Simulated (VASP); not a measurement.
An input for the unnamed code (written as the equivalent of a VASP run, and not itself run):

Unnamed-code input:
```yaml
crystal:
  lattice:
    - [4.6837500, -1.7099550, 0.0000000]
    - [4.6837500, 1.7099550, 0.0000000]
    - [-3.8745650, 0.0000000, 6.7702760]
  atoms:
    - { symbol: Ta, position: [0.8425100, 0.8425100, 0.8038400] }
    - { symbol: Ta, position: [0.1574900, 0.1574900, 0.1961600] }
    - { symbol: As, position: [0.1397500, 0.1397500, 0.5278400] }
    - { symbol: As, position: [0.8602500, 0.8602500, 0.4721600] }
    - { symbol: As, position: [0.5943500, 0.5943500, 0.8940800] }
    - { symbol: As, position: [0.4056500, 0.4056500, 0.1059200] }
kpoints:
  mp_grid: { grid: [4, 4, 2] }
hamiltonian:
  xc: pbesol
  pseudopotentials: { kind: paw }
magnetization: { noncollinear: true, spin_orbit: true }
scf:
  occupations: { method: fermi_dirac, width: 0.1 }
  max_iter: 100
output: { forces: true, stress: true, eigenvalues: true }
```

**Question.** Translate this input to VASP (INCAR, KPOINTS, POSCAR, choice of POTCAR).

**Answer.** One answer among several that fit: 
**KPOINTS**
```
Automatic mesh
0
Gamma
4 4 2
0 0 0
```

### INCAR
```
ALGO=Normal
EDIFF=1E-6
ENCUT=300
GGA=PS
GGA_COMPAT=.FALSE.
ISIF=2
ISMEAR=-1
LASPH=.TRUE.
LCHARG=.FALSE.
LMAXMIX=6
LNONCOLLINEAR=.TRUE.
LORBIT=11
LREAL=.FALSE.
LSORBIT=.TRUE.
LWAVE=.FALSE.
MAGMOM=18*0.0
NELM=100
PREC=Accurate
SIGMA=0.1
SYSTEM=TaAs2
```

File POSCAR:
```
TaAs2
6.7702760
  0.6918107918  -0.2525679898   0.0000000000
  0.6918107918   0.2525679898   0.0000000000
 -0.5722905536   0.0000000000   1.0000000000
Ta As
2 4
Direct
  0.8425100000   0.8425100000   0.8038400000
  0.1574900000   0.1574900000   0.1961600000
  0.1397500000   0.1397500000   0.5278400000
  0.8602500000   0.8602500000   0.4721600000
  0.5943500000   0.5943500000   0.8940800000
  0.4056500000   0.4056500000   0.1059200000
```

POTCAR, in this order: Ta_pv As (PBE.64 set). Program: vasp_ncl.

What does not carry over: each code has its own PAW files, so the cut-off isn't converted (ENCUT is set for VASP's; basis.ecutwfc is left out, and the unnamed code then takes the one that its files recommend); the unnamed code stops its SCF on the density residual and VASP on the energy change (EDIFF).

The structure comes from a computed database's TaAs2 entry; how it stands against other phases isn't given here. The cell was not relaxed at this level. The k-mesh is coarse (spacing up to 0.50 per Å, 2π included), so the numbers may not be converged in it. The run is one of a series of settings (GGA_COMPAT = .FALSE., LNONCOLLINEAR = .TRUE., LSORBIT = .TRUE., MAGMOM = 0.0 0.0 0.0 0.0 0.0 0.0 0.0 0.0 0.0 0.0 0.0 0.0 0.0 0.0 0.0 0.0 0.0 0.0, program vasp_ncl against the base run), some of them coarse on purpose.
